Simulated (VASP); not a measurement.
VASP inputs for BeSnP₂ (II-IV-V2 ordering on wurtzite lattice)

INCAR

```
ENCUT = 520
LREAL = .FALSE.
NBANDS = 21
LCHARG = .FALSE.
LWAVE = .FALSE.
EDIFF = 1E-7
NELM = 120
ALGO = Normal
IBRION = -1
NSW = 0
ISIF = 2
PREC = Accurate
SIGMA = 0.01
ISMEAR = 0
METAGGA = R2SCAN
LASPH = .TRUE.
```

KPOINTS

```
KPOINTS created by Atomic Simulation Environment
0
Gamma
12 12 4
0 0 0
```

KPOINTS_OPT

```
special points
7
Reciprocal
0.0000000000 0.0000000000 0.0000000000 1
0.5000000000 0.0000000000 0.0000000000 1
0.3333333333 0.3333333333 0.0000000000 1
0.0000000000 0.0000000000 0.5000000000 1
0.5000000000 0.0000000000 0.5000000000 1
0.3333333333 0.3333333333 0.5000000000 1
0.5000000000 0.0000000000 0.3500000000 1
```

POSCAR

```
Be Sn P
 1.0000000000000000
     3.8178642004045238    0.0000000000287546    0.0000000000000000
    -1.9089321002271642    3.3063673857351037   -0.0000000000000000
     0.0000000000000000   -0.0000000000000000    6.3664146506883261
 Be  Sn  P
   1   1   2
Cartesian
 -0.0000000000166015  2.2042449238329866 -0.1376075471688202
  1.9089321001939614  1.1021224619308705  3.3413082179561027
 -0.0000000000166015  2.2042449238329866  2.1346511045193703
  1.9089321001939614  1.1021224619308705  5.8028738627612775
```

VASP ran with the recommended PBE PAW datasets (26 valence electrons in the cell).

Problem. Predict the results.

Solution. gap between bands v and c 0.89 eV; least direct gap 1.03 eV; pressure -0.1 GPa; largest force 0.03 eV/Å.

Band v is the last that the valence electrons fill when counted band by band, and c is the next. Levels in eV from the top of v:

| point | v−1 | v | c | c+1 |
| --- | --- | --- | --- | --- |
| Γ | 0.00 | 0.00 | 1.03 | 3.09 |
| M | -3.06 | -1.16 | 1.35 | 3.22 |
| K | -3.34 | -2.85 | 1.40 | 4.05 |
| A | -0.49 | -0.49 | 2.16 | 3.73 |
| L | -2.43 | -1.83 | 1.08 | 1.51 |
| H | -2.20 | -1.76 | 1.50 | 2.73 |

Cost: the r2SCAN single point behind this (4 atoms in its input) took 3.2 min on one MPI rank of Intel Xeon 6975P-C. The command was `mpirun -np 1 vasp_std`. The host was shared, so the time is rough.
